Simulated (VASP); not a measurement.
**TlI (strained zincblende): one PBE single-point calculation in two programs**

```yaml
crystal:
  lattice:
    - [0.37952, 4.11974, 4.11974]
    - [4.11974, 0.37952, 4.11974]
    - [4.11974, 4.11974, 0.37952]
  atoms:
    - { symbol: Tl, position: [0.00741, 0.00741, 0.00741] }
    - { symbol: I, position: [0.24259, 0.24259, 0.24259] }
```

Each program uses its own PAW datasets. VASP's cell holds 20 valence electrons and the unnamed code's 30. The unnamed code's stress includes a Pulay correction; VASP's doesn't.

Cutoffs: 520 eV in VASP, 420 eV in the unnamed code. k meshes: 6×6×6 and 6×6×6.

```json
{"": "gap between bands v and c", "VASP": "2.62 eV", "unnamed code": "2.62 eV"}
{"": "least direct gap", "VASP": "2.87 eV", "unnamed code": "2.87 eV"}
{"": "pressure", "VASP": "0.2 GPa", "unnamed code": "0.2 GPa"}
```

Band v is the last that the valence electrons fill when counted band by band, and c is the next. Levels in eV from the top of v, the unnamed code:

```csv
point,v−1,v,c,c+1
Γ,-0.96,-0.96,3.45,3.85
X,-1.42,-0.25,2.62,4.90
K,-1.56,-0.24,3.19,4.28
L,-1.21,-0.98,3.83,4.00
W,-1.57,-0.07,3.49,3.78
```

VASP:

```csv
point,v−1,v,c,c+1
Γ,-0.96,-0.96,3.45,3.85
X,-1.42,-0.25,2.62,4.90
K,-1.56,-0.23,3.19,4.28
L,-1.20,-0.98,3.83,4.00
W,-1.57,-0.07,3.49,3.79
```

Run time: the PBE single point behind this (2 atoms in its input) took 1.9 min of wall time on one MPI rank of Intel Xeon Platinum 8488C. Command: `mpirun -np 1 vasp_std`. The host was shared with other jobs.
